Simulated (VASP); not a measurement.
Input of a VASP 6.6.1 run:

File INCAR:

```
  PREC = Accurate
  ENCUT = 520
  EDIFF = 1E-7
  ISMEAR = 0
  SIGMA = 0.04
  LREAL = False
  LASPH = True
  NELM = 100
  ALGO = Normal
  ISIF = 2
  LWAVE = False
  LCHARG = False
  LDIPOL = True
  IDIPOL = 3
  DIPOL = 0.5 0.5 0.633
  GGA = PS
  IVDW = 13
  NBANDS = 20
```

KPOINTS

```
regular mesh
0
Gamma
  12 12 1
```

POSCAR

```
TeWSe
1.0
    3.4112733953      0.0000000000      0.0000000000
   -1.7056366976      2.9542494195      0.0000000000
    0.0000000000      0.0000000000     25.3200000000
Se W Te
1 1 1
Direct
    0.0000000000      0.0000000000      0.5661144735
    0.3333333333      0.6666666667      0.6294353862
    0.0000000000      0.0000000000      0.7025743165
```

Potentials or basis: VASP PAW PBE potentials, release 64 (Se, W_sv, Te).

Command:

```bash
$ cat potpaw_PBE.64/Se/POTCAR potpaw_PBE.64/W_sv/POTCAR potpaw_PBE.64/Te/POTCAR > POTCAR
$ mpirun -np 1 vasp_std > vasp.out
```

**Question.** Estimate the largest force.

**Answer.** 0.075 eV/Å.

**Question.** Estimate the band gap on the k mesh.

**Answer.** 1.37 eV, direct.

**Question.** Estimate the dispersion energy per atom.

**Answer.** -0.207 eV.

Forces in eV/Å, atoms in the order of the input:
```
Se   0.000  0.000 -0.075
W    0.000  0.000  0.031
Te   0.000  0.000  0.044
```

Caveat: the PAW data sets were made with another functional, which shifts forces and pressure a little; spin-orbit coupling is left out, which moves the levels of the heavy elements.

The PBEsol+D4 single point behind this (3 atoms in its input) took 4.8 min (wall time) on one MPI rank of AMD EPYC 7R43 (Zen 3). The host was shared with other jobs, which can slow a run.
